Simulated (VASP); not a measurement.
VASP input:

**KPOINTS**
```
Automatic mesh
0
Gamma
5 5 5
0 0 0
```

**POSCAR**
```
BaF2
1
    0.0000000000     3.1000000000     3.1000000000
    3.1000000000     0.0000000000     3.1000000000
    3.1000000000     3.1000000000     0.0000000000
Ba F
1 2
Direct
 -0.0112903226   0.0112903226   0.0274193548
  0.2500000000   0.2500000000   0.2500000000
  0.7500000000   0.7500000000   0.7500000000
```

### INCAR
```
SYSTEM = BaF2
PREC = Accurate
ENCUT = 520
EDIFF = 1E-6
NELM = 100
ALGO = Normal
LREAL = .FALSE.
LASPH = .TRUE.
ISMEAR = 0
SIGMA = 0.05
GGA = PE
LMAXMIX = 4
LWAVE = .FALSE.
LCHARG = .FALSE.
ISIF = 2
IBRION = 2
NSW = 40
EDIFFG = 0.01
```

POTCAR, in this order: Ba_sv F (PBE.64 set). Program: vasp_std.

What VASP printed:

standard output:
```
 POSCAR found type information on POSCAR BaF
 POSCAR found :  2 types and       3 ions
 Reading from existing POTCAR
 Reading from existing POTCAR
 LDA part: xc-table for (Slater+PW92), standard interpolation
 POSCAR, INCAR and KPOINTS ok, starting setup
 WAVECAR not read
 entering main loop
       N       E                     dE             d eps       ncg     rms          rms(c)
DAV:   1     0.159419211658E+03    0.15942E+03   -0.13199E+04  1248   0.140E+03
DAV:   2    -0.122802717128E+02   -0.17170E+03   -0.16885E+03  1624   0.293E+02
DAV:   3    -0.187339781390E+02   -0.64537E+01   -0.64467E+01  1656   0.661E+01
DAV:   4    -0.188456369014E+02   -0.11166E+00   -0.11164E+00  1656   0.760E+00
DAV:   5    -0.188501917891E+02   -0.45549E-02   -0.45549E-02  1712   0.105E+00    0.871E+00
DAV:   6    -0.170439808454E+02    0.18062E+01   -0.97850E+00  1248   0.255E+01    0.442E+00
DAV:   7    -0.170460890210E+02   -0.21082E-02   -0.39256E-01  1600   0.571E+00    0.226E+00
DAV:   8    -0.170646297866E+02   -0.18541E-01   -0.60855E-02  1432   0.298E+00    0.305E-01
DAV:   9    -0.170724098015E+02   -0.77800E-02   -0.17520E-02  1504   0.959E-01    0.149E-01
DAV:  10    -0.170749935868E+02   -0.25838E-02   -0.41365E-03  1256   0.485E-01    0.468E-02
DAV:  11    -0.170749939792E+02   -0.39235E-06   -0.43469E-04  1760   0.168E-01    0.233E-02
DAV:  12    -0.170750068155E+02   -0.12836E-04   -0.77781E-05  1280   0.680E-02    0.269E-03
DAV:  13    -0.170750075155E+02   -0.70001E-06   -0.23514E-06  1688   0.112E-02
   1 F= -.17075008E+02 E0= -.17075008E+02  d E =-.170750E+02
 curvature:   0.00 expect dE= 0.000E+00 dE for cont linesearch  0.000E+00
 trial: gam= 0.00000 g(F)=  0.201E-01 g(S)=  0.000E+00 ort = 0.000E+00 (trialstep = 0.100E+01)
 search vector abs. value=  0.201E-01
 bond charge predicted
       N       E                     dE             d eps       ncg     rms          rms(c)
DAV:   1    -0.170859259374E+02   -0.10919E-01   -0.33227E+00  1248   0.165E+01    0.279E-01
DAV:   2    -0.170921602655E+02   -0.62343E-02   -0.68894E-02  1680   0.243E+00    0.139E-01
DAV:   3    -0.170920123781E+02    0.14789E-03   -0.69424E-04  1664   0.223E-01    0.815E-02
DAV:   4    -0.170919422783E+02    0.70100E-04   -0.31015E-04  1736   0.204E-01    0.165E-02
DAV:   5    -0.170919517536E+02   -0.94753E-05   -0.58841E-05  1368   0.659E-02    0.101E-02
DAV:   6    -0.170919517318E+02    0.21729E-07   -0.16367E-06  1232   0.162E-02
   2 F= -.17091952E+02 E0= -.17091952E+02  d E =-.169442E-01
 trial-energy change:   -0.016944  1 .order   -0.016964   -0.020071   -0.013857
 step:   3.2300(harm=  3.2300)  dis= 0.03745  next Energy=   -17.107422 (dE=-0.324E-01)
 bond charge predicted
       N       E                     dE             d eps       ncg     rms          rms(c)
DAV:   1    -0.170773751817E+02    0.14577E-01   -0.16522E+01  1248   0.368E+01    0.604E-01
DAV:   2    -0.171094650030E+02   -0.32090E-01   -0.35447E-01  1648   0.548E+00    0.314E-01
DAV:   3    -0.171086485018E+02    0.81650E-03   -0.41137E-03  1736   0.530E-01    0.179E-01
DAV:   4    -0.171082594656E+02    0.38904E-03   -0.12634E-03  1664   0.409E-01    0.510E-02
DAV:   5    -0.171083025066E+02   -0.43041E-04   -0.32998E-04  1456   0.170E-01    0.218E-02
DAV:   6    -0.171083033579E+02   -0.85130E-06   -0.22081E-05  1640   0.488E-02    0.854E-03
DAV:   7    -0.171083044834E+02   -0.11255E-05   -0.51562E-06  1392   0.222E-02    0.182E-03
DAV:   8    -0.171083044350E+02    0.48362E-07   -0.14059E-07   752   0.400E-03
   3 F= -.17108304E+02 E0= -.17108304E+02  d E =-.332969E-01
 curvature:  -1.61 expect dE=-0.261E-03 dE for cont linesearch -0.754E-04
 trial: gam=-0.04020 g(F)=  0.162E-03 g(S)=  0.000E+00 ort = 0.968E-03 (trialstep = 0.145E+01)
 search vector abs. value=  0.116E-03
 reached required accuracy - stopping structural energy minimisation
```

**OUTCAR**
```
------------------------ aborting loop because EDIFF is reached ----------------------------------------
  FORCE on cell =-STRESS in cart. coord.  units (eV):
  Direction    XX          YY          ZZ          XY          YZ          ZX
  --------------------------------------------------------------------------------------
  Total        0.8789856      0.8791365      0.8796076     -0.0463625      0.0000000      0.0000000
  in kB       23.6361779     23.6402373     23.6529049     -1.2467014      0.0000000      0.0000000
  external PRESSURE =      23.6431067 kB  Pullay stress =       0.0000000 kB
  volume of cell :       59.58
      direct lattice vectors                 reciprocal lattice vectors
     0.000000000  3.100000000  3.100000000    -0.161290323  0.161290323  0.161290323
     3.100000000  0.000000000  3.100000000     0.161290323 -0.161290323  0.161290323
     3.100000000  3.100000000  0.000000000     0.161290323  0.161290323 -0.161290323
 POSITION                                       TOTAL-FORCE (eV/Angst)
 -----------------------------------------------------------------------------------
      0.04511      3.11748      3.10000        -0.029983     -0.004269      0.000000
      1.58745      1.56626      1.55715         0.014992      0.002134     -0.031403
      4.68745      4.66626      4.64285         0.014992      0.002134      0.031403
 -----------------------------------------------------------------------------------
    total drift:                               -0.000368      0.000826     -0.000002
  FREE ENERGIE OF THE ION-ELECTRON SYSTEM (eV)
  ---------------------------------------------------
  free  energy   TOTEN  =       -17.1083044350 eV

  energy  without entropy=      -17.1083044350  energy(sigma->0) =      -17.10830444

 reached required accuracy - stopping structural energy minimisation
```
(Selected blocks of OUTCAR.)

### Question
The run ends quietly. Is anything wrong with it?

### Answer
The cause: EDIFFG is positive, so the stop tests the energy change and not the forces. The run ends without an error. Against the sound run, the energy per atom (σ→0) stays essentially unchanged; the pressure increases by 0.01 GPa; the largest force rises by 0.030 eV/Å; the band gap hardly moves. To mend it, set EDIFFG = -0.01.

The mended run (PBE GGA, plane waves, VASP's PBE PAW potentials (set 64)) converges, and its OSZICAR ends with
```
   6 F= -.17108643E+02 E0= -.17108643E+02  d E =-.255343E-03
```

The compound is BaF2 in the fluorite structure. In the starting cell atoms are displaced from their ideal sites.
